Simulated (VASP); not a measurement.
OSZICAR of a VASP run on EuO (rock salt):

File OSZICAR:
```
       N       E                     dE             d eps       ncg     rms          rms(c)
DAV:   1     0.964416701164E+02    0.96442E+02   -0.63193E+03  1106   0.122E+03
DAV:   2    -0.355028418200E+01   -0.99992E+02   -0.94837E+02  1574   0.325E+02
DAV:   3    -0.118475609517E+02   -0.82973E+01   -0.81600E+01  1632   0.984E+01
DAV:   4    -0.119800864627E+02   -0.13253E+00   -0.13221E+00  1685   0.101E+01
DAV:   5    -0.119808148156E+02   -0.72835E-03   -0.72817E-03  1483   0.619E-01    0.174E+01
DAV:   6    -0.101024554948E+02    0.18784E+01   -0.13118E+01  1648   0.305E+01    0.175E+01
DAV:   7    -0.100043815097E+02    0.98074E-01   -0.53377E-01  1580   0.701E+00    0.105E+01
DAV:   8    -0.100042887064E+02    0.92803E-04   -0.86543E-02  1571   0.385E+00    0.448E-01
DAV:   9    -0.100040820205E+02    0.20669E-03   -0.18907E-03  1338   0.425E-01    0.152E-01
DAV:  10    -0.100042791928E+02   -0.19717E-03   -0.56303E-04  1545   0.292E-01    0.825E-02
DAV:  11    -0.100042770577E+02    0.21352E-05   -0.34785E-05  1643   0.679E-02    0.279E-02
DAV:  12    -0.100042793034E+02   -0.22458E-05   -0.30792E-06  1130   0.165E-02    0.104E-03
DAV:  13    -0.100042793838E+02   -0.80410E-07   -0.99101E-08  1140   0.360E-03
   1 F= -.10004279E+02 E0= -.10004279E+02  d E =0.000000E+00
```

Problem. Which electronic solver shows in the log?

Solution. It is blocked Davidson (ALGO = Normal, or the opening steps of other solvers). The INCAR had ALGO = Normal.

Problem. Can the final energy be trusted as converged?

Solution. Self-consistency was reached. It stopped with EDIFF = 1E-7, NELM = 100 (rev-vdW-DF2, plane waves, VASP's PBE PAW potentials (set 64)). The 4f electrons are frozen in the core of the lanthanide potential, so 4f levels, which can set the real gap, and their magnetism are missing.

The compound is EuO in the rock salt structure. It was relaxed first, which changed the volume by -11 %.
